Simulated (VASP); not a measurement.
Level of theory: PBEsol GGA, VASP's PBE PAW potentials (set 64) (plane waves; VASP).

The input files of a VASP run:

**POSCAR**
```
ZnO
1
    3.0781797627    -0.0000000000     0.0000000000
   -1.5390898814     2.6657823222     0.0000000000
    0.0000000000     0.0000000000     4.9804534521
Zn O
2 2
Direct
  0.3333330000   0.6666670000   0.9984910371
  0.6666670000   0.3333330000   0.4984910371
  0.3333330000   0.6666670000   0.3765089629
  0.6666670000   0.3333330000   0.8765089629
```

**INCAR**
```
EDIFF=1E-6   ! SCF stop (eV)
SIGMA=0.05
ISMEAR=0   ! Gaussian
NELM=100   ! most electronic steps
LWAVE=F
ISIF=3
LMAXMIX=4   ! l cut-off of mixed one-centre charges
SYSTEM=ZnO
ALGO=Normal   ! blocked Davidson
IBRION=2   ! conjugate gradients
PSTRESS=300   ! kbar
EDIFFG=-0.02
ENCUT=620
PREC=Accurate
LREAL=F
NSW=40   ! most ionic steps
LASPH=T   ! aspherical one-centre terms
GGA=PS
LCHARG=F
```

KPOINTS:
```
Automatic mesh
0
Gamma
  8 8 5
0 0 0
```

POTCAR, in this order: Zn O (PBE.64 set). Program: vasp_std.

### Question
Predict the energy per atom (σ→0).

### Answer

```yaml
energy per atom (σ→0): -4718 meV/atom
```

**OSZICAR**
```
...
DAV:   8    -0.189133242201E+02    0.22584E-03   -0.57526E-01  1998   0.789E+00    0.159E+00
DAV:   9    -0.188698146244E+02    0.43510E-01   -0.12883E-01  2196   0.688E+00    0.289E-01
DAV:  10    -0.188722161855E+02   -0.24016E-02   -0.39355E-02  1356   0.161E+00    0.157E-01
DAV:  11    -0.188719543758E+02    0.26181E-03   -0.16850E-03  1910   0.775E-01    0.427E-02
DAV:  12    -0.188719818589E+02   -0.27483E-04   -0.26931E-04  1524   0.276E-01    0.176E-02
DAV:  13    -0.188719815975E+02    0.26142E-06   -0.16386E-05  1748   0.103E-01    0.606E-03
DAV:  14    -0.188719818081E+02   -0.21061E-06   -0.34266E-06  1292   0.189E-02
   1 F= -.11219572E+02 E0= -.11219572E+02  d E =-.112196E+02
```

The structure was generated: ZnO was put into the wurtzite type (P6_3mc), its known phase at ambient pressure. At the pressure set here, real ZnO takes the rocksalt structure, so this cell isn't the stable phase. It was relaxed first under an external pressure of 30 GPa. With PSTRESS set, F and E0 in the last line of OSZICAR are the enthalpy, which includes the PV term; the energy per atom above leaves it out.
